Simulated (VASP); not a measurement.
# LaFeAsO with optB86b-vdW + U: from relaxation to properties, part 6 of 11

Aim: relax LaFeAsO with optB86b-vdW + U, compute its properties on that cell and hold them against experiment. The start is a cell from a database of measured crystal structures.

VASP 6.6.1; optB86b-vdW, DFT+U (Fe d 5 eV), spin-polarised from a ferromagnetic start; plane waves and PAW (La, Fe, As, O).

Still holding for the runs below: The magnetic state follows from one typed start and may not be the lowest.

So far, moment of the cell, from the last line of the log (μB): step 2 (relaxing cell and atoms (optB86b-vdW + U)) 7.51; step 4 (single point with fields (optB86b-vdW + U)) 7.51.

**6. Total and projected DOS (optB86b-vdW + U)**

Here the states are counted by energy and projected on the atoms. The mesh is finer than in the run before.

INCAR reads:

```
SYSTEM = LaFeAsO
PREC = Accurate
ENCUT = 520
EDIFF = 1E-06
NELM = 150
ISMEAR = -5
SIGMA = 0.05
LREAL = .FALSE.
ALGO = Normal
GGA = MK
AGGAC = 0
LUSE_VDW = .TRUE.
PARAM1 = 0.1234
PARAM2 = 1
LASPH = .TRUE.
NBANDS = 59
ISPIN = 2
MAGMOM = 0.015 0.015 3.584 3.584 0.013 0.013 0.007 0.007
LDAU = .TRUE.
LDAUTYPE = 2
LDAUL = -1 2 -1 -1
LDAUU = 0 5 0 0
LDAUJ = 0 0 0 0
LDAUPRINT = 1
LMAXMIX = 6
AMIX = 0.2
BMIX = 1E-04
AMIX_MAG = 0.8
BMIX_MAG = 1E-04
LORBIT = 11
LWAVE = .FALSE.
LCHARG = .FALSE.
KPAR = 4
NEDOS = 2001
```

POSCAR reads:

```
LaFeAsO
1.0
    4.0754417468      0.0000000000      0.0000000000
    0.0000000000      4.0754417468      0.0000000000
    0.0000000000      0.0000000000      9.2213156343
La Fe As O
2 2 2 2
Direct
    0.5000000000      0.0000000000      0.1319873081
    0.0000000000      0.5000000000      0.8680126919
    0.0000000000      0.0000000000      0.5000000000
    0.5000000000      0.5000000000      0.5000000000
    0.5000000000      0.0000000000      0.6750568421
    0.0000000000      0.5000000000      0.3249431579
    0.0000000000      0.0000000000      0.0000000000
    0.5000000000      0.5000000000      0.0000000000
```

KPOINTS reads:

```
Automatic mesh
0
Gamma
8 8 4
0 0 0
```

PAW data sets: La, Fe, As and O (PBE family, release 64).

On the command line:

```console
$ mpirun -np 4 vasp_std
```

The log of the run:

```text
[... set-up lines as in an earlier step ...]
 entering main loop
       N       E                     dE             d eps       ncg     rms          rms(c)
DAV:   1     0.636134997039E+03    0.63613E+03   -0.20592E+04 11710   0.138E+03
DAV:   2     0.110461074702E+03   -0.52567E+03   -0.43609E+03 11036   0.292E+02
DAV:   3    -0.312944155759E+02   -0.14176E+03   -0.12735E+03 11721   0.155E+02
DAV:   4    -0.488343429321E+02   -0.17540E+02   -0.16712E+02 15803   0.542E+01
DAV:   5    -0.498778582361E+02   -0.10435E+01   -0.10253E+01 18469   0.143E+01    0.274E+01
DAV:   6    -0.537349756288E+02   -0.38571E+01   -0.69666E+01 18712   0.694E+01    0.590E+01
DAV:   7    -0.388349176018E+02    0.14900E+02   -0.13615E+02 17981   0.636E+01    0.146E+01
DAV:   8    -0.391484344536E+02   -0.31352E+00   -0.11037E+01 17151   0.122E+01    0.114E+01
DAV:   9    -0.385116133528E+02    0.63682E+00   -0.10858E+01 18373   0.268E+01    0.813E+00
DAV:  10    -0.388209256113E+02   -0.30931E+00   -0.25400E+00 16592   0.710E+00    0.842E+00
DAV:  11    -0.384874241897E+02    0.33350E+00   -0.11851E+00 17757   0.679E+00    0.470E+00
DAV:  12    -0.388327647886E+02   -0.34534E+00   -0.12049E+00 18296   0.534E+00    0.284E+00
DAV:  13    -0.389319423726E+02   -0.99178E-01   -0.24333E-01 18840   0.258E+00    0.211E+00
DAV:  14    -0.390326923830E+02   -0.10075E+00   -0.21165E-01 17520   0.304E+00    0.130E+00
DAV:  15    -0.390620271142E+02   -0.29335E-01   -0.58906E-02 17536   0.168E+00    0.759E-01
DAV:  16    -0.390910564732E+02   -0.29029E-01   -0.39202E-02 17736   0.987E-01    0.362E-01
DAV:  17    -0.390977318888E+02   -0.66754E-02   -0.18723E-02 16813   0.693E-01    0.378E-01
DAV:  18    -0.390951593918E+02    0.25725E-02   -0.48443E-03 17642   0.504E-01    0.281E-01
DAV:  19    -0.390948965064E+02    0.26289E-03   -0.23211E-03 18768   0.329E-01    0.114E-01
DAV:  20    -0.390951320667E+02   -0.23556E-03   -0.94033E-04 17546   0.197E-01    0.623E-02
DAV:  21    -0.390951295687E+02    0.24980E-05   -0.24482E-04 17872   0.945E-02    0.310E-02
DAV:  22    -0.390951266476E+02    0.29211E-05   -0.44475E-05 18573   0.379E-02    0.181E-02
DAV:  23    -0.390951354063E+02   -0.87588E-05   -0.11749E-05 15600   0.153E-02    0.718E-03
DAV:  24    -0.390951293405E+02    0.60658E-05   -0.10615E-06  8522   0.715E-03    0.414E-03
DAV:  25    -0.390951216152E+02    0.77253E-05   -0.62284E-07  6255   0.651E-03    0.287E-03
DAV:  26    -0.390951191390E+02    0.24762E-05   -0.31832E-07  6196   0.363E-03    0.180E-03
DAV:  27    -0.390951180590E+02    0.10801E-05   -0.17754E-07  6210   0.300E-03    0.828E-04
DAV:  28    -0.390951173825E+02    0.67650E-06   -0.11571E-07  6123   0.239E-03
   1 F= -.39095117E+02 E0= -.39095117E+02  d E =0.000000E+00  mag=     7.6740
 -----------------------------------------------------------------------------
|                                                                             |
|           W    W    AA    RRRRR   N    N  II  N    N   GGGG   !!!           |
|           W    W   A  A   R    R  NN   N  II  NN   N  G    G  !!!           |
|           W    W  A    A  R    R  N N  N  II  N N  N  G       !!!           |
|           W WW W  AAAAAA  RRRRR   N  N N  II  N  N N  G  GGG   !            |
|           WW  WW  A    A  R   R   N   NN  II  N   NN  G    G                |
|           W    W  A    A  R    R  N    N  II  N    N   GGGG   !!!           |
|                                                                             |
|     Tetrahedron method does not include variations of the Fermi             |
|     occupations, so forces and stress will be inaccurate. We suggest        |
|     using a different smearing scheme ISMEAR = 1 or 2 for metals in         |
|     relaxations.                                                            |
|                                                                             |
 -----------------------------------------------------------------------------
```

Run time: 6.5 min. Hardware: 4 MPI ranks of AMD EPYC 9R45, shared host; peak memory 4.3 GiB; 26 min of CPU time.

Parts of OUTCAR (step 6):

```text
   k-points           NKPTS =     45   k-points in BZ     NKDIM =     45   number of bands    NBANDS=     59

   NELECT =      60.0000    total number of electrons

atom =   3  type =  2  l = 2

 onsite density matrix

spin component  1

  0.9548  0.0000  0.0000 -0.0000  0.0000
  0.0000  0.9609 -0.0000  0.0000  0.0000
  0.0000 -0.0000  0.9624 -0.0000 -0.0000
 -0.0000  0.0000 -0.0000  0.9609 -0.0000
  0.0000  0.0000 -0.0000 -0.0000  0.9580

spin component  2

  0.9048 -0.0000  0.0000 -0.0000  0.0000
 -0.0000  0.1209  0.0000  0.0000 -0.0000
  0.0000  0.0000  0.0597  0.0000 -0.0000
 -0.0000  0.0000  0.0000  0.1209  0.0000
  0.0000 -0.0000 -0.0000  0.0000  0.0600

 occupancies and eigenvectors

  o =  0.0597  v =  0.0000  0.0000  0.0000  0.0000  0.0000  0.0000  0.0000 -1.0000 -0.0000 -0.0000      0.0000  0.0000  0.0000  0.0000  0.0000  0.0000  0.0000  0.0000  0.0000  0.0000
  o =  0.0600  v =  0.0000  0.0000  0.0000  0.0000  0.0000  0.0000  0.0000 -0.0000 -0.0000  1.0000      0.0000  0.0000  0.0000  0.0000  0.0000  0.0000  0.0000  0.0000  0.0000  0.0000
  o =  0.1209  v =  0.0000  0.0000  0.0000  0.0000  0.0000  0.0000  0.0101  0.0000 -0.9999 -0.0000      0.0000  0.0000  0.0000  0.0000  0.0000  0.0000  0.0000  0.0000  0.0000  0.0000
  o =  0.1209  v =  0.0000  0.0000  0.0000  0.0000  0.0000  0.0000 -0.9999 -0.0000 -0.0101  0.0000      0.0000  0.0000  0.0000  0.0000  0.0000  0.0000  0.0000  0.0000  0.0000  0.0000
  o =  0.9048  v =  0.0000  0.0000  0.0000  0.0000  0.0000  1.0000  0.0000  0.0000  0.0000  0.0000      0.0000  0.0000  0.0000  0.0000  0.0000  0.0000  0.0000  0.0000  0.0000  0.0000
  o =  0.9548  v =  1.0000  0.0000  0.0000  0.0000  0.0000  0.0000  0.0000  0.0000  0.0000  0.0000      0.0000  0.0000  0.0000  0.0000  0.0000  0.0000  0.0000  0.0000  0.0000  0.0000
  o =  0.9580  v =  0.0000 -0.0000 -0.0000  0.0000 -1.0000  0.0000  0.0000  0.0000  0.0000  0.0000      0.0000  0.0000  0.0000  0.0000  0.0000  0.0000  0.0000  0.0000  0.0000  0.0000
  o =  0.9609  v =  0.0000  1.0000  0.0000  0.0004 -0.0000  0.0000  0.0000  0.0000  0.0000  0.0000      0.0000  0.0000  0.0000  0.0000  0.0000  0.0000  0.0000  0.0000  0.0000  0.0000
  o =  0.9609  v =  0.0000  0.0004 -0.0000 -1.0000 -0.0000  0.0000  0.0000  0.0000  0.0000  0.0000      0.0000  0.0000  0.0000  0.0000  0.0000  0.0000  0.0000  0.0000  0.0000  0.0000
  o =  0.9624  v =  0.0000 -0.0000  1.0000 -0.0000 -0.0000  0.0000  0.0000  0.0000  0.0000  0.0000      0.0000  0.0000  0.0000  0.0000  0.0000  0.0000  0.0000  0.0000  0.0000  0.0000

atom =   4  type =  2  l = 2

 onsite density matrix

spin component  1

  0.9548 -0.0000  0.0000 -0.0000  0.0000
 -0.0000  0.9609 -0.0000  0.0000  0.0000
  0.0000 -0.0000  0.9624 -0.0000 -0.0000
 -0.0000  0.0000 -0.0000  0.9609 -0.0000
  0.0000  0.0000 -0.0000 -0.0000  0.9580

spin component  2

  0.9048 -0.0000  0.0000 -0.0000 -0.0000
 -0.0000  0.1209  0.0000  0.0000 -0.0000
  0.0000  0.0000  0.0597  0.0000  0.0000
 -0.0000  0.0000  0.0000  0.1209  0.0000
 -0.0000 -0.0000  0.0000  0.0000  0.0600

 occupancies and eigenvectors

  o =  0.0597  v =  0.0000  0.0000  0.0000  0.0000  0.0000  0.0000 -0.0000 -1.0000 -0.0000  0.0000      0.0000  0.0000  0.0000  0.0000  0.0000  0.0000  0.0000  0.0000  0.0000  0.0000
  o =  0.0600  v =  0.0000  0.0000  0.0000  0.0000  0.0000  0.0000 -0.0000 -0.0000  0.0000 -1.0000      0.0000  0.0000  0.0000  0.0000  0.0000  0.0000  0.0000  0.0000  0.0000  0.0000
  o =  0.1209  v =  0.0000  0.0000  0.0000  0.0000  0.0000  0.0000  0.1017 -0.0000  0.9948  0.0000      0.0000  0.0000  0.0000  0.0000  0.0000  0.0000  0.0000  0.0000  0.0000  0.0000
  o =  0.1209  v =  0.0000  0.0000  0.0000  0.0000  0.0000  0.0000 -0.9948  0.0000  0.1017 -0.0000      0.0000  0.0000  0.0000  0.0000  0.0000  0.0000  0.0000  0.0000  0.0000  0.0000
  o =  0.9048  v =  0.0000  0.0000  0.0000  0.0000  0.0000  1.0000  0.0000  0.0000  0.0000  0.0000      0.0000  0.0000  0.0000  0.0000  0.0000  0.0000  0.0000  0.0000  0.0000  0.0000
  o =  0.9548  v =  1.0000  0.0000  0.0000  0.0000  0.0000  0.0000  0.0000  0.0000  0.0000  0.0000      0.0000  0.0000  0.0000  0.0000  0.0000  0.0000  0.0000  0.0000  0.0000  0.0000
  o =  0.9580  v =  0.0000  0.0000  0.0000  0.0000  1.0000  0.0000  0.0000  0.0000  0.0000  0.0000      0.0000  0.0000  0.0000  0.0000  0.0000  0.0000  0.0000  0.0000  0.0000  0.0000
  o =  0.9609  v =  0.0000  0.1472 -0.0000  0.9891 -0.0000  0.0000  0.0000  0.0000  0.0000  0.0000      0.0000  0.0000  0.0000  0.0000  0.0000  0.0000  0.0000  0.0000  0.0000  0.0000
  o =  0.9609  v =  0.0000 -0.9891 -0.0000  0.1472  0.0000  0.0000  0.0000  0.0000  0.0000  0.0000      0.0000  0.0000  0.0000  0.0000  0.0000  0.0000  0.0000  0.0000  0.0000  0.0000
  o =  0.9624  v =  0.0000  0.0000 -1.0000 -0.0000  0.0000  0.0000  0.0000  0.0000  0.0000  0.0000      0.0000  0.0000  0.0000  0.0000  0.0000  0.0000  0.0000  0.0000  0.0000  0.0000

 E-fermi :   6.1969

 spin component 1
 k-point     1 :       0.0000    0.0000    0.0000
  band No.  band energies     occupation
    ...
     28       3.3442      1.00000
     29       3.3442      1.00000
     30       4.7743      1.00000
     31       4.7743      1.00000
     32       5.9950      1.00000
     33       6.6001      0.04787
     34       6.6001     -0.03716
     35       7.8697      0.00000
     36       8.1391      0.00000
     37       8.4483      0.00000
    ...

 k-point     2 :       0.1250    0.0000    0.0000
  band No.  band energies     occupation
    ...
     29       3.5295      1.00000
     30       4.0767      1.00000
     31       4.9031      1.00000
     32       5.8751      1.00000
     33       5.9167      0.98882
     34       6.5680     -0.04079
     35       8.0611      0.00000
     36       8.5579      0.00000
     37       8.6339      0.00000
     38       9.0658      0.00000
    ...

Total vdW correction in eV:     10.0634319

  Total        0.3533363      0.3533363      0.0329931      0.0000000      0.0000000      0.0000000
  in kB        3.6962091      3.6962091      0.3451370      0.0000000      0.0000000      0.0000000
  external PRESSURE =       2.5791851 kB  Pullay stress =       0.0000000 kB

 POSITION                                       TOTAL-FORCE (eV/Angst)
 -----------------------------------------------------------------------------------
      2.03772      0.00000      1.21710        -0.000000      0.000000      0.020946
      0.00000      2.03772      8.00422         0.000000      0.000000     -0.020946
      0.00000      0.00000      4.61066         0.000000      0.000000      0.000000
      2.03772      2.03772      4.61066         0.000000      0.000000      0.000000
      2.03772      0.00000      6.22491         0.000000      0.000000      0.029207
      0.00000      2.03772      2.99640         0.000000      0.000000     -0.029207
      0.00000      0.00000      0.00000         0.000000     -0.000000      0.000000
      2.03772      2.03772      0.00000         0.000000      0.000000      0.000000
 -----------------------------------------------------------------------------------
    total drift:                                0.000000      0.000000      0.000000

  FREE ENERGIE OF THE ION-ELECTRON SYSTEM (eV)
  ---------------------------------------------------
  free  energy   TOTEN  =       -39.0951173825 eV

  energy  without entropy=      -39.0951173825  energy(sigma->0) =      -39.09511738

Total vdW correction in eV:     10.0634382

 magnetization (x)
# of ion       s       p       d       f       tot
--------------------------------------------------
    1        0.001  -0.000   0.008   0.011   0.019
    2        0.001  -0.000   0.008   0.011   0.019
    3        0.035   0.048   3.526   0.000   3.609
    4        0.035   0.048   3.526   0.000   3.609
    5        0.006   0.022   0.003   0.000   0.031
    6        0.006   0.022   0.003   0.000   0.031
    7        0.001   0.008   0.000   0.000   0.008
    8        0.001   0.008   0.000   0.000   0.008
--------------------------------------------------
tot          0.085   0.155   7.074   0.022   7.336

[... 7 parts as in an earlier step ...]

[... 14 further parts left out ...]
```

With tetrahedra the forces and stress of a metal are not exact derivatives of the energy.

Numbers from this step:

* SCF cycles: 28
* irreducible k-points: 45
* Fermi energy: 6.197 eV
* pressure: 0.2579 GPa
* moment of the cell, from the last line of the log: 7.674 μB
* DOS at the Fermi level: 1.447 states/eV/cell

The density of states has structure finer than the step of the table below, so its rows give means over 1 eV, whole bins alone (the curve runs from -12.0 to 2.88 eV). Peaks (eV: height): total down -10.1: 7.03, -3.8: 7.77, 1.7: 8.87, 1.8: 10.8; total up -10.4: 8.25, -6.5: 8.77, -6.4: 9.96, -4.3: 7.74; Fe d up -6.5: 7.85, -6.4: 8.58, -6.0: 6.76, -5.5: 5.23; Fe d down 1.0: 1.93, 1.7: 6.41, 1.8: 8.42, 2.4: 2.92; O p up -4.3: 2.29, -4.0: 2.36, -3.8: 2.90, -2.7: 2.13.

States under -12.0 eV and over 2.9 eV are left out. Table of density of states by energy, zero at the Fermi level; means over each step; 7 of 16 lines; values in states/eV/cell:

```csv
energy (eV),total down,total up,Fe d up,Fe d down,O p up,O p down,La f up
-11,0.406,0.865,0.0339,0.00160,9.5e-4,6.0e-4,1.5e-4
-10,1.59,1.14,0.0928,0.0227,8.1e-4,0.00150,5.0e-4
-9,0,0,0,0,0,0,0
-8,0,0,0,0,0,0,0
-7,0,2.27,1.98,0,0.00167,0,1.7e-4
-6,0,5.80,5.09,0,0.00790,0,5.1e-4
-5,0.589,1.87,1.45,0.0705,0.0576,0.0969,0.00153
-4,4.84,4.54,0.398,0.433,1.69,1.70,0.0605
-3,3.89,3.41,0.170,0.650,1.38,1.25,0.0976
-2,3.26,1.25,0.100,0.784,0.149,0.294,0.0218
-1,1.43,2.19,0.207,0.479,0.0970,0.0484,0.0414
0,0.714,0.698,0.0760,0.376,0.0215,0.00753,0.0174
1,1.69,1.2e-5,0,1.06,0,0.0192,0
2,4.93,1.84,0.0723,3.32,0.0385,0.0274,0.540
```

The finer mesh and the other smearing move the Fermi level by -0.02 eV from the 6×6×3 run, a small shift, which tests the Fermi level alone. Of the states within 0.3 eV of the Fermi level, the largest shares in the PAW spheres are Fe d 32 % and As p 18 %. The rest lies in smaller channels or between the spheres.

(Continued in part 7 of 11.)

[Lines on the potential files, build, host, timing and source positions are cut from VASP's logs without a mark.]

[Logs are printed without paths, hosts, clocks, repeated set-up lines and the standing remarks that a program may print on its own settings, such as how far it seeks lower states.]

[Hosts, paths, dates, database ids (printed as entryN), source tags and the programs' standing remarks are cut or masked in the printed files.]

[A measured line is paired with the nearest computed mode of its activity, which favours agreement.]

[In band tables of VASP the shares of atoms and orbitals are scaled to a sum of 1 inside the atoms' spheres.]
